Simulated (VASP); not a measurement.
# Ga3Re (Pm-3m) in VASP: a series of runs

Ga3Re is run at these levels: PBE, PBE+U; tasks: single point.

All numbers are computed with VASP 6.6.1; they aren't measurements. Logs are shortened: lines on timing, memory, paths and dates and some standing lists are left out, and cuts for length are marked.

**1. The cell of the first run**

It takes space group Pm-3m (No. 221, cubic). The conventional cell has a = 3.954 Å, b = 3.954 Å, c = 3.954 Å, α = 90.00°, β = 90.00°, γ = 90.00°. Within 3.7 Å of Re (site symmetry m-3m) lie 12 Ga at 2.80 Å. Ga (site symmetry 4/mmm) has 4 Re at 2.80 Å and 8 Ga at 2.80 Å within 3.7 Å.

**2. Single point, PBE**

The input, INCAR:

```
SYSTEM = Ga3Re
  PREC = Accurate
  ENCUT = 600
  EDIFF = 1E-6
  ISMEAR = 1
  SIGMA = 0.0444
  LREAL = .False.
  LASPH = .True.
  NELM = 120
  ALGO = Normal
  ISIF = 2
  LWAVE = .False.
  LCHARG = .True.
  GGA = PE
  LELF = .True.
  LVHAR = .True.
  NBANDS = 31
  GGA_COMPAT = .False.
```

The input, KPOINTS:

```
Automatic mesh
0
Gamma
  5 5 5
  0 0 0
```

The input, POSCAR:

```
Ga3Re
1.0
    3.9541590000      0.0000000000      0.0000000000
    0.0000000000      3.9541590000      0.0000000000
    0.0000000000      0.0000000000      3.9541590000
Re Ga
1 3
Direct
    0.0000000000      0.0000000000      0.0000000000
    0.0000000000      0.5000000000      0.5000000000
    0.5000000000      0.0000000000      0.5000000000
    0.5000000000      0.5000000000      0.0000000000
```

Potentials or basis: VASP PAW PBE potentials, release 64 (Re, Ga_d).

The run is started by

```sh
cat potpaw_PBE.64/Re/POTCAR potpaw_PBE.64/Ga_d/POTCAR > POTCAR
mpirun -np 1 vasp_std > vasp.out
```

OUTCAR:

```text
SYSTEM = Ga3Re
   PREC = Accurate
   ENCUT = 600
   EDIFF = 1E-6
   ISMEAR = 1
   LREAL = .False.
   LASPH = .True.
   NELM = 120
   ISIF = 2
   GGA = PE

 ion  position               nearest neighbor table
   1  0.000  0.000  0.000-   2 2.80   3 2.80   4 2.80   2 2.80   3 2.80   2 2.80   4 2.80   2 2.80
                             3 2.80   4 2.80   3 2.80   4 2.80
   2  0.000  0.500  0.500-   1 2.80   3 2.80   4 2.80   1 2.80   4 2.80   1 2.80   3 2.80   1 2.80
                             3 2.80   4 2.80   4 2.80   3 2.80
   3  0.500  0.000  0.500-   1 2.80   2 2.80   4 2.80   1 2.80   4 2.80   2 2.80   4 2.80   4 2.80
                             1 2.80   2 2.80   1 2.80   2 2.80
   4  0.500  0.500  0.000-   1 2.80   2 2.80   3 2.80   2 2.80   3 2.80   1 2.80   3 2.80   3 2.80
                             1 2.80   2 2.80   2 2.80   1 2.80

  LATTYP: Found a simple cubic cell.
 ALAT       =     3.9541590000

  Lattice vectors:

 A1 = (   3.9541590000,   0.0000000000,   0.0000000000)
 A2 = (   0.0000000000,   3.9541590000,   0.0000000000)
 A3 = (   0.0000000000,   0.0000000000,   3.9541590000)

Analysis of symmetry for initial positions (statically):
=====================================================================
 Subroutine PRICEL returns:
 Original cell was already a primitive cell.

 Routine SETGRP: Setting up the symmetry group for a
 simple cubic supercell.

 Subroutine GETGRP returns: Found 48 space group operations
 (whereof 48 operations were pure point group operations)
 out of a pool of 48 trial point group operations.

The static configuration has the point symmetry O_h .

Analysis of symmetry for dynamics (positions and initial velocities):
=====================================================================
 Subroutine PRICEL returns:
 Original cell was already a primitive cell.

 Routine SETGRP: Setting up the symmetry group for a
 simple cubic supercell.

 Subroutine GETGRP returns: Found 48 space group operations
 (whereof 48 operations were pure point group operations)
 out of a pool of 48 trial point group operations.

The dynamic configuration has the point symmetry O_h .

 Subroutine INISYM returns: Found 48 space group operations
 (whereof 48 operations are pure point group operations),
 and found     1 'primitive' translations

----------------------------------------------------------------------------------------

                                     Primitive cell

  volume of cell :      61.8248

  direct lattice vectors                    reciprocal lattice vectors
     3.954159000  0.000000000  0.000000000     0.252898277  0.000000000  0.000000000
     0.000000000  3.954159000  0.000000000     0.000000000  0.252898277  0.000000000
     0.000000000  0.000000000  3.954159000     0.000000000  0.000000000  0.252898277

  length of vectors
     3.954159000  3.954159000  3.954159000     0.252898277  0.252898277  0.252898277

  position of ions in fractional coordinates (direct lattice)
     0.000000000  0.000000000  0.000000000
     0.000000000  0.500000000  0.500000000
     0.500000000  0.000000000  0.500000000
     0.500000000  0.500000000  0.000000000

  ion indices of the primitive-cell ions
   primitive index   ion index
                 1           1
                 2           2
                 3           3
                 4           4

----------------------------------------------------------------------------------------

 KPOINTS: Automatic mesh

Automatic generation of k-mesh.
 Grid dimensions read from file:
 generate k-points for:    5    5    5

 Generating k-lattice:

  Cartesian coordinates                     Fractional coordinates (reciprocal lattice)
     0.050579655  0.000000000  0.000000000     0.200000000  0.000000000  0.000000000
     0.000000000  0.050579655  0.000000000     0.000000000  0.200000000  0.000000000
     0.000000000  0.000000000  0.050579655     0.000000000  0.000000000  0.200000000

  Length of vectors
     0.050579655  0.050579655  0.050579655

  Shift w.r.t. Gamma in fractional coordinates (k-lattice)
     0.000000000  0.000000000  0.000000000

 Subroutine IBZKPT returns following result:
 ===========================================

 Found     10 irreducible k-points:

 Following reciprocal coordinates:
            Coordinates               Weight
  0.000000  0.000000  0.000000      1.000000
  0.200000  0.000000  0.000000      6.000000
  0.400000  0.000000  0.000000      6.000000
  0.200000  0.200000  0.000000     12.000000
  0.400000  0.200000  0.000000     24.000000
  0.400000  0.400000  0.000000     12.000000
  0.200000  0.200000  0.200000      8.000000
  0.400000  0.200000  0.200000     24.000000
  0.400000  0.400000  0.200000     24.000000
  0.400000  0.400000  0.400000      8.000000
   k-points           NKPTS =     10   k-points in BZ     NKDIM =     10   number of bands    NBANDS=     31
   number of dos      NEDOS =    301   number of ions     NIONS =      4
   total plane-waves  NPLWV =  32768
   dimension x,y,z NGX =    32 NGY =   32 NGZ =   32
   dimension x,y,z NGXF=    64 NGYF=   64 NGZF=   64
   ions per type =               1   3
   NGX,Y,Z   is equivalent  to a cutoff of  13.45, 13.45, 13.45 a.u.
   NGXF,Y,Z  is equivalent  to a cutoff of  26.91, 26.91, 26.91 a.u.
 SYSTEM =  Ga3Re
   PREC   = accura    normal or accurate (medium, high low for compatibility)
   ISTART =      0    job   : 0-new  1-cont  2-samecut
   ICHARG =      2    charge: 1-file 2-atom 10-const
   ISPIN  =      1    spin polarized calculation?
   LNONCOLLINEAR =      F non collinear calculations
   LSORBIT =      F    spin-orbit coupling
   LASPH  =      T    aspherical Exc in radial PAW
   ENCUT  =  600.0 eV  44.10 Ry    6.64 a.u.   7.90  7.90  7.90*2*pi/ulx,y,z
   NELM   =    120;   NELMIN=  2; NELMDL= -5     # of ELM steps
   EDIFF  = 0.1E-05   stopping-criterion for ELM
   LREAL  =      F    real-space projection
   EDIFFG = 0.1E-04   stopping-criterion for IOM
   NSW    =      0    number of steps for IOM
   IBRION =     -1    ionic relax: 0-MD 1-quasi-New 2-CG
   NFREE  =      0    steps in history (QN), initial steepest desc. (CG)
   ISIF   =      2    stress and relaxation
   ISYM   =      2    0-nonsym 1-usesym 2-fastsym
   POTIM  = 0.5000    time-step for ionic-motion
   TEBEG  =    0.0;   TEEND  =   0.0 temperature during run
   PSTRESS=    0.0 pullay stress
   NELECT =      46.0000    total number of electrons
   NUPDOWN=      -1.0000    fix difference up-down
   EMIN   =  10.00;   EMAX   =-10.00  energy-range for DOS
   EFERMI =   0.00;   METHOD = LEGACY
   ISMEAR =     1;   SIGMA  =   0.04  broadening in eV -4-tet -1-fermi 0-gaus
   EFERMI_NEDOS =   21; number of points for ismear=-14 and -15
   IALGO  =     38    algorithm
   IMIX   =      4    mixing-type and parameters
     AMIX     =   0.40;   BMIX     =  1.00
     AMIX_MAG =   1.60;   BMIX_MAG =  1.00
  volume/ion in A,a.u.               =      15.46       104.30
  Fermi-wavevector in a.u.,A,eV,Ry     =   1.483451  2.803317 29.941361  2.200628
  Thomas-Fermi vector in A             =   2.597111
   LORBIT       =      0    0 simple, 1 ext, 2 COOP (PROOUT), +10 PAW based schemes
   GGA     = PE    functional components
   LHFCALC =     F    Hartree Fock is set to
   AEXX    =    0.0000 exact exchange contribution
   IVDW    =     0    specifies the selected vdW correction
   LEPSILON=     F    determine dielectric tensor
   LRPA    =     F    only Hartree local field effects (RPA)
 non-spin polarized calculation
 Methfessel and Paxton  Order N= 1 SIGMA  =   0.04
  energy-cutoff  :      600.00
  volume of cell :       61.82
 maximum number of plane-waves:      2103
 NGX is ok and might be reduce to    32
   NGX = 15   NGY = 15   NGZ = 15

 number of electron      45.9999950 magnetization

 Free energy of the ion-electron system (eV)
  ---------------------------------------------------
  ext. energy  EPLUGINS =         0.00000000
  ---------------------------------------------------
  free energy    TOTEN  =       -19.68237859 eV

  energy without entropy =      -19.67841856  energy(sigma->0) =      -19.68105858

 E-fermi :   7.5674     XC(G=0): -12.4244

 val. band max:        7.5666470194   @ k =   0.4000   0.2000   0.2000
 cond. band min:       7.5919423502   @ k =   0.2000   0.2000   0.2000
 fundamental gap:      0.0252953308
 Fermi energy:         7.5674263629

 k-point     1 :       0.0000    0.0000    0.0000
  band No.  band energies     occupation
      1      -7.9438      2.00000
      2      -7.8855      2.00000
      3      -7.8855      2.00000
      4      -7.8855      2.00000
      5      -7.7045      2.00000
      6      -7.7045      2.00000
[... 23 lines left out ...]
     30      12.8271      0.00000
     31      16.0608      0.00000

 k-point     2 :       0.2000    0.0000    0.0000
  band No.  band energies     occupation
      1      -7.8995      2.00000
      2      -7.8722      2.00000
      3      -7.8377      2.00000
      4      -7.8377      2.00000
      5      -7.6877      2.00000
      6      -7.6635      2.00000
[... 23 lines left out ...]
     30      13.9771      0.00000
     31      14.0657      0.00000

 k-point     3 :       0.4000    0.0000    0.0000
  band No.  band energies     occupation
      1      -7.8484      2.00000
      2      -7.8053      2.00000
      3      -7.7091      2.00000
      4      -7.7091      2.00000
      5      -7.6524      2.00000
      6      -7.5741      2.00000
[... 23 lines left out ...]
     30      14.9623      0.00000
     31      16.6015      0.00000

 k-point     4 :       0.2000    0.2000    0.0000
  band No.  band energies     occupation
      1      -7.8664      2.00000
      2      -7.8411      2.00000
      3      -7.8115      2.00000
      4      -7.7997      2.00000
      5      -7.6618      2.00000
      6      -7.6328      2.00000
[... 159 lines left out ...]
     30      15.1301      0.00000
     31      15.4368      0.00000

 k-point     9 :       0.4000    0.4000    0.2000
  band No.  band energies     occupation
      1      -7.7873      2.00000
      2      -7.7286      2.00000
      3      -7.7240      2.00000
      4      -7.6829      2.00000
      5      -7.6672      2.00000
      6      -7.6336      2.00000
[... 23 lines left out ...]
     30      15.5684      0.00000
     31      16.5140      0.00000

 k-point    10 :       0.4000    0.4000    0.4000
  band No.  band energies     occupation
      1      -7.8060      2.00000
      2      -7.7689      2.00000
      3      -7.7689      2.00000
      4      -7.7502      2.00000
      5      -7.6624      2.00000
      6      -7.6624      2.00000
[... 23 lines left out ...]
     30      17.1212      0.00000
     31      17.5883      0.00000

------------------------ aborting loop because EDIFF is reached ----------------------------------------

  FORCE on cell =-STRESS in cart. coord.  units (eV):
  Direction    XX          YY          ZZ          XY          YZ          ZX
  --------------------------------------------------------------------------------------
  -------------------------------------------------------------------------------------
  Total       -0.2598066     -0.2598066     -0.2598066     -0.0000000      0.0000000      0.0000000
  in kB       -6.7328423     -6.7328423     -6.7328423     -0.0000000      0.0000000      0.0000000
  external PRESSURE =      -6.7328423 kB  Pullay stress =       0.0000000 kB

 VOLUME and BASIS-vectors are now :
 -----------------------------------------------------------------------------
  energy-cutoff  :      600.00
  volume of cell :       61.82
      direct lattice vectors                 reciprocal lattice vectors
     3.954159000  0.000000000  0.000000000     0.252898277  0.000000000  0.000000000
     0.000000000  3.954159000  0.000000000     0.000000000  0.252898277  0.000000000
     0.000000000  0.000000000  3.954159000     0.000000000  0.000000000  0.252898277

 POSITION                                       TOTAL-FORCE (eV/Angst)
 -----------------------------------------------------------------------------------
      0.00000      0.00000      0.00000         0.000000      0.000000      0.000000
      0.00000      1.97708      1.97708         0.000000      0.000000      0.000000
      1.97708      0.00000      1.97708         0.000000      0.000000      0.000000
      1.97708      1.97708      0.00000         0.000000      0.000000      0.000000
 -----------------------------------------------------------------------------------
    total drift:                                0.000000     -0.000000     -0.000000

  FREE ENERGIE OF THE ION-ELECTRON SYSTEM (eV)
  ---------------------------------------------------
  free  energy   TOTEN  =       -19.6823785920 eV

  energy  without entropy=      -19.6784185600  energy(sigma->0) =      -19.68105858
```

It took 42 s on 1 thread of Intel Xeon 8259CL, shared host; peak memory 0.18 GiB.

Results:

- Free energy: -19.6824 eV
- Pressure: -0.7 GPa
- Band gap on the k mesh: zero (bands 23 and 24 overlap by 0.99 eV)

Caveat: spin-orbit coupling is left out, which moves the levels of the heavy elements.

[end of part 1 of 2]

The gap in the log of VASP goes by the Fermi energy; the results here count the filled bands.